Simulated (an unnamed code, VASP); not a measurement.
# Two plane-wave programs on SiB4

```
CELL_PARAMETERS angstrom
-2.27020 2.27020 2.27020
2.27020 -2.27020 2.27020
2.27020 2.27020 -2.27020
ATOMIC_POSITIONS crystal
Si 0.00000 0.00000 0.00000
B 0.00000 0.00000 0.50000
B 0.00000 0.50000 0.00000
B 0.50000 0.00000 0.00000
B 0.50000 0.50000 0.50000
```

Alike in both runs: task relaxation of cell and atoms; functional PBE; k mesh 12 × 12 × 12; occupations gaussian, width 0.1 eV; no spin polarisation.

|  | VASP | unnamed code |
| --- | --- | --- |
| version | VASP 6.6.1 | unnamed code |
| potentials or method | VASP PAW PBE potentials, release 64 (Si, B) | scalar-relativistic, plane waves, PAW |
| plane-wave cutoff (eV) | 600 | 420 |
| valence electrons in the cell | 16 | 16 |

```csv
,VASP,unnamed code,unnamed code less VASP
"gap on the k mesh at the Fermi level, each at its own relaxed structure (eV)",none,none,-
relaxed volume (Å³/atom),9.33,9.35,+0.025
relaxed cell length with the largest relative difference (Å),3.927,3.931,+0.0034
```

A gap of «none» marks a metal or a gap that the smearing closes.

Cost of the runs:

- unnamed code: 13 s of wall time on 1 thread of an Arm Neoverse V2, started by `dft run input.yaml --threads 1 --pin off --max-ram 2048MiB --backend cpu --events-out ev --progress --plain --runs-dir out`.

Each run was timed once on a host shared with other jobs, which can slow it. The unnamed code's time covers its whole relaxation, of 4 steps. The unnamed code was a development build. These times show the scale of the cost.
